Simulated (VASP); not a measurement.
Computed with PBE GGA, VASP's PBE PAW potentials (set 64) (plane waves; VASP).

Input for VASP

### POSCAR
```
Rb
1
   -2.8713500000     2.8833540000     2.8512290000
    2.8713500000    -2.8833540000     2.8512290000
    2.8713500000     2.8833540000    -2.8512290000
Rb
1
Direct
  0.0000000000   0.0000000000   0.0000000000
```

INCAR:
```
! general
SYSTEM   =  Rb
PREC     =  Accurate
ENCUT    =  400
LREAL    =  F
LASPH    =  T

! electronic loop
EDIFF    =  1E-6
NELM     =  100
ALGO     =  Normal
IMIX     =  1
AMIX     =  0.1
BMIX     =  1.0
LMAXMIX  =  4

! smearing
ISMEAR   =  1
SIGMA    =  0.1

! functional
GGA      =  PE

! ions
ISIF     =  2

! output
LWAVE    =  F
LCHARG   =  F
```

File KPOINTS:
```
kpoints
0
gamma
  8 8 8
0 0 0
```

POTCAR, in this order: Rb_sv (PBE.64 set). Program: vasp_std.

Question: What will the output report for the number of irreducible k-points (NKPTS), number of bands (NBANDS), largest plane-wave count, number of space-group operations, FFT grid (NGX, NGY, NGZ)?

Answer: 
The number of irreducible k-points (NKPTS) comes out as 95. The number of bands (NBANDS) comes out as 8. The largest plane-wave count is 1738, the number of space-group operations comes out as 8 and the FFT grid (NGX, NGY, NGZ) is 32 × 32 × 32.

The crystal is bcc Rb with its cell slightly strained from cubic to body-centred orthorhombic (Immm), which leaves only 8 space-group operations. The cell was not relaxed at this level. The run is one of a series of settings (AMIX = 0.1, BMIX = 1.0, IMIX = 1 against the base run), some of them coarse on purpose.
